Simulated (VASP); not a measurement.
All values below come from PBE GGA with D3 dispersion (Becke-Johnson damping), VASP's PBE PAW potentials (set 64) (plane waves; VASP).

A VASP calculation is set up with these files.

KPOINTS:
```
Regular mesh
0
Gamma
 12 12 1
```

File POSCAR:
```
CdI2 monolayer
1
    4.0682176143     0.0000000000     0.0000000000
   -2.0341088072     3.5231800909     0.0000000000
    0.0000000000     0.0000000000    19.4371171533
I Cd
2 1
Direct
  0.6666670000   0.3333330000   0.4104712680
  0.3333330000   0.6666670000   0.5895287320
  1.0000000000   0.0000000000   0.5000000000
```

**INCAR**
```
! general
SYSTEM  = CdI2 monolayer
PREC    = Accurate
ENCUT   = 400
LREAL   = .FALSE.
LASPH   = .TRUE.

! electronic loop
EDIFF   = 1E-6
NELM    = 100
ALGO    = Normal
LMAXMIX = 4

! smearing
ISMEAR  = 0
SIGMA   = 0.05

! functional
GGA     = PE
IVDW    = 12

! ions
IBRION  = 2
NSW     = 30
ISIF    = 2
EDIFFG  = -0.02

! output
LWAVE   = .FALSE.
LCHARG  = .FALSE.
```

POTCAR, in this order: I Cd (PBE.64 set). Program: vasp_std.

Output of the run:

File OUTCAR:
```
 ion  position               nearest neighbor table
   1  0.667  0.333  0.410-   3 2.92   3 2.92   3 2.92
   2  0.333  0.667  0.590-   3 2.92   3 2.92   3 2.92
   3  0.000  0.000  0.500-   1 2.92   2 2.92   1 2.92   2 2.92   1 2.92   2 2.92
  LATTYP: Found a hexagonal cell.
 ALAT       =     4.0682176143
 C/A-ratio  =     4.7777968133
 Subroutine PRICEL returns:
 Original cell was already a primitive cell.
 Subroutine GETGRP returns: Found 12 space group operations
The static configuration has the point symmetry D_3d.
The dynamic configuration has the point symmetry D_3d.
 Subroutine INISYM returns: Found 12 space group operations
 Subroutine IBZKPT returns following result:
 Found     19 irreducible k-points:

 Following reciprocal coordinates:
            Coordinates               Weight
  0.000000  0.000000  0.000000      1.000000
  0.083333 -0.000000  0.000000      6.000000
  0.166667 -0.000000  0.000000      6.000000
  0.250000  0.000000  0.000000      6.000000
  0.333333 -0.000000  0.000000      6.000000
  0.416667 -0.000000  0.000000      6.000000
  0.500000  0.000000  0.000000      3.000000
...
```

OSZICAR:
```
       N       E                     dE             d eps       ncg     rms          rms(c)
DAV:   1     0.186131166824E+03    0.18613E+03   -0.81828E+03   646   0.924E+02
DAV:   2     0.974905409579E+01   -0.17638E+03   -0.17409E+03   892   0.226E+02
DAV:   3    -0.526051082682E+01   -0.15010E+02   -0.14910E+02   715   0.793E+01
DAV:   4    -0.565331058217E+01   -0.39280E+00   -0.39274E+00  1029   0.119E+01
DAV:   5    -0.565523759756E+01   -0.19270E-02   -0.19270E-02   864   0.881E-01    0.798E+00
DAV:   6    -0.536806488986E+01    0.28717E+00   -0.71269E-01   753   0.924E+00    0.640E+00
DAV:   7    -0.536383991005E+01    0.42250E-02   -0.46050E-01   717   0.467E+00    0.668E-01
DAV:   8    -0.534699132399E+01    0.16849E-01   -0.10197E-01   716   0.348E+00    0.750E-01
DAV:   9    -0.534701434429E+01   -0.23020E-04   -0.47442E-03   810   0.473E-01    0.495E-01
DAV:  10    -0.534704224136E+01   -0.27897E-04   -0.94247E-04   785   0.355E-01    0.253E-01
DAV:  11    -0.534689964084E+01    0.14260E-03   -0.42850E-04   784   0.150E-01    0.106E-01
DAV:  12    -0.534692700868E+01   -0.27368E-04   -0.10598E-04   791   0.719E-02    0.191E-02
DAV:  13    -0.534695171230E+01   -0.24704E-04   -0.56658E-06   844   0.171E-02    0.141E-02
DAV:  14    -0.534698918575E+01   -0.37473E-04   -0.67451E-06   754   0.227E-02    0.996E-03
DAV:  15    -0.534700023827E+01   -0.11053E-04   -0.51881E-07   711   0.480E-03    0.871E-03
DAV:  16    -0.534703470785E+01   -0.34470E-04   -0.35023E-06   622   0.116E-02    0.363E-03
DAV:  17    -0.534704032332E+01   -0.56155E-05   -0.21502E-07   716   0.349E-03    0.386E-03
DAV:  18    -0.534704752928E+01   -0.72060E-05   -0.38117E-07   597   0.219E-03    0.108E-03
DAV:  19    -0.534704890098E+01   -0.13717E-05   -0.33921E-08   637   0.133E-03    0.106E-03
DAV:  20    -0.534704926185E+01   -0.36087E-06   -0.93548E-09   599   0.951E-04
   1 F= -.61671155E+01 E0= -.61671155E+01  d E =-.616712E+01
       N       E                     dE             d eps       ncg     rms          rms(c)
DAV:   1    -0.536547625670E+01   -0.18427E-01   -0.76794E-01   646   0.385E+00    0.470E-01
DAV:   2    -0.536811840965E+01   -0.26422E-02   -0.29207E-02   754   0.875E-01    0.178E-01
DAV:   3    -0.536805810933E+01    0.60300E-04   -0.45166E-04   843   0.136E-01    0.112E-01
DAV:   4    -0.536804604851E+01    0.12061E-04   -0.12733E-04   865   0.666E-02    0.271E-02
DAV:   5    -0.536804536162E+01    0.68689E-06   -0.12934E-05   794   0.189E-02    0.160E-02
DAV:   6    -0.536804510058E+01    0.26104E-06   -0.70072E-07   623   0.603E-03
   2 F= -.61839671E+01 E0= -.61839671E+01  d E =-.168516E-01
       N       E                     dE             d eps       ncg     rms          rms(c)
DAV:   1    -0.537728545287E+01   -0.92401E-02   -0.56931E+00   646   0.104E+01    0.122E+00
DAV:   2    -0.539766791594E+01   -0.20382E-01   -0.22493E-01   747   0.241E+00    0.493E-01
DAV:   3    -0.539714891315E+01    0.51900E-03   -0.35417E-03   842   0.381E-01    0.319E-01
DAV:   4    -0.539705498827E+01    0.93925E-04   -0.10254E-03   834   0.186E-01    0.861E-02
DAV:   5    -0.539705980307E+01   -0.48148E-05   -0.10213E-04   814   0.524E-02    0.463E-02
DAV:   6    -0.539705808027E+01    0.17228E-05   -0.38518E-06   853   0.152E-02    0.280E-02
DAV:   7    -0.539705847590E+01   -0.39563E-06   -0.12750E-05   694   0.182E-02    0.781E-03
DAV:   8    -0.539705893346E+01   -0.45756E-06   -0.16805E-06   759   0.687E-03
   3 F= -.62015556E+01 E0= -.62015556E+01  d E =-.344401E-01
```

### OUTCAR
```
------------------------ aborting loop because EDIFF is reached ----------------------------------------
 Edisp (eV)   -0.80450
  FORCE on cell =-STRESS in cart. coord.  units (eV):
  Direction    XX          YY          ZZ          XY          YZ          ZX
  --------------------------------------------------------------------------------------
  Total       1.48588     1.48589    -0.20622    -0.00000     0.00000     0.00000
  in kB       8.54525     8.54525    -1.18594    -0.00000     0.00000     0.00000
  external pressure =        5.30 kB  Pullay stress =        0.00 kB
  volume of cell :      278.59
      direct lattice vectors                 reciprocal lattice vectors
     4.068217614  0.000000000  0.000000000     0.245807893  0.141917242  0.000000000
    -2.034108807  3.523180091  0.000000000     0.000000000  0.283834483  0.000000000
     0.000000000  0.000000000 19.437117153     0.000000000  0.000000000  0.051447959
 POSITION                                       TOTAL-FORCE (eV/Angst)
 -----------------------------------------------------------------------------------
      2.03411      1.17439      7.89679         0.000000      0.000000      0.017680
     -0.00000      2.34879     11.54032        -0.000000      0.000000     -0.017680
      0.00000      0.00000      9.71856         0.000000      0.000000      0.000000
 -----------------------------------------------------------------------------------
    total drift:                                0.000000      0.000000      0.000000
  FREE ENERGIE OF THE ION-ELECTRON SYSTEM (eV)
  ---------------------------------------------------
  free  energy   TOTEN  =        -6.2015556149 eV

  energy  without entropy=       -6.2015556149  energy(sigma->0) =       -6.20155561

 reached required accuracy - stopping structural energy minimisation
```
(Selected blocks of OUTCAR.)

### CONTCAR
```
CdI2 monolayer
   1.00000000000000
     4.0682176143000000    0.0000000000000000    0.0000000000000000
    -2.0341088072000000    3.5231800908999999    0.0000000000000000
     0.0000000000000000    0.0000000000000000   19.4371171533000009
  I               Cd
     2     1
Direct
     0.6666669999999968    0.3333330000000032    0.4062739603608567
     0.3333330000000032    0.6666669999999968    0.5937260396391434
     0.0000000000000000    0.0000000000000000    0.5000000000000000
```

The cell holds a wide vacuum, so values per volume refer to the whole cell.

The cell is a sheet with vacuum, built from a generated structure.
